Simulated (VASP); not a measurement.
Data:

```
CELL_PARAMETERS angstrom
      0.00000     2.64221     2.64221
      2.64221     0.00000     2.64221
      2.64221     2.64221     0.00000
ATOMIC_POSITIONS crystal
  Yb 0.00000 0.00000 0.00000
```

Method: PBE GGA with D3 dispersion (Becke-Johnson damping), VASP's PBE PAW potentials (set 64) (plane waves; VASP). Numerical set-up: 520 eV cut-off, 10×10×10 Γ-centred mesh, tetrahedra with Blöchl corrections, potentials Yb_2.

The 4f electrons are frozen in the core of the lanthanide potential, as a filled, non-magnetic shell (divalent Yb), so the strong 4f peaks that real Yb has below the Fermi level are missing. Spin–orbit coupling is left out.

Task: Tabulate the total density of states (states/eV per cell) against energy (eV; zero at the valence-band maximum or, without a gap, the Fermi level).

Result: 
```
E (eV) | DOS (states/eV)
    -9.97 |  0.00
    -9.85 |  0.00
    -9.62 |  0.00
    -9.50 |  0.00
    -9.27 |  0.00
    -9.15 |  0.00
    -8.92 |  0.00
    -8.80 |  0.00
    -8.57 |  0.00
    -8.45 |  0.00
    -8.22 |  0.00
    -8.10 |  0.00
    -7.99 |  0.00
    -7.75 |  0.00
    -7.64 |  0.00
    -7.40 |  0.00
    -7.29 |  0.00
    -7.05 |  0.00
    -6.94 |  0.00
    -6.70 |  0.00
    -6.59 |  0.00
    -6.35 |  0.00
    -6.24 |  0.00
    -6.12 |  0.00
    -5.89 |  0.00
    -5.77 |  0.00
    -5.54 |  0.00
    -5.42 |  0.00
    -5.19 |  0.00
    -5.07 |  0.00
    -4.84 | # 0.07
    -4.72 | # 0.08
    -4.49 | # 0.12
    -4.37 | # 0.13
    -4.25 | ## 0.14
    -4.02 | ## 0.17
    -3.91 | ## 0.18
    -3.67 | ## 0.21
    -3.56 | ## 0.22
    -3.32 | ### 0.25
    -3.21 | ### 0.26
    -2.97 | ### 0.30
    -2.86 | ### 0.31
    -2.62 | #### 0.35
    -2.51 | #### 0.37
    -2.27 | ##### 0.41
    -2.16 | ##### 0.44
    -2.04 | ##### 0.48
    -1.81 | ###### 0.56
    -1.69 | ######## 0.68
    -1.46 | ####### 0.66
    -1.34 | ######## 0.68
    -1.11 | ######## 0.75
    -0.99 | ######### 0.81
    -0.76 | ######## 0.74
    -0.64 | ######## 0.73
    -0.41 | ######## 0.68
    -0.29 | ###### 0.58
    -0.17 | ##### 0.45
     0.06 | # 0.11
     0.18 | ######### 0.79
     0.41 | ############################## 2.68
     0.53 | ########################## 2.33
     0.76 | ############### 1.32
     0.88 | ############ 1.06
     1.11 | ################## 1.58
     1.23 | #################### 1.82
     1.46 | ####################### 2.05
     1.57 | ##################### 1.87
     1.69 | ################ 1.42
     1.92 | ############ 1.06
     2.04 | ########### 0.96
     2.27 | ######### 0.82
     2.39 | ######### 0.78
     2.62 | ######## 0.75
     2.74 | ######## 0.67
     2.97 | ###### 0.57
     3.09 | ########## 0.92
     3.32 | #################### 1.76
     3.44 | ################### 1.68
```
Within 2 eV below the valence-band maximum the largest weight inside VASP's projection spheres is Yb d, then Yb s.

The compound is Yb in the fcc structure. It was relaxed first, which changed the volume by -10 %. The zero is the highest filled level on the k-mesh. The gap above it is only 0.02 eV on this mesh, too small to tell Yb from a semimetal.
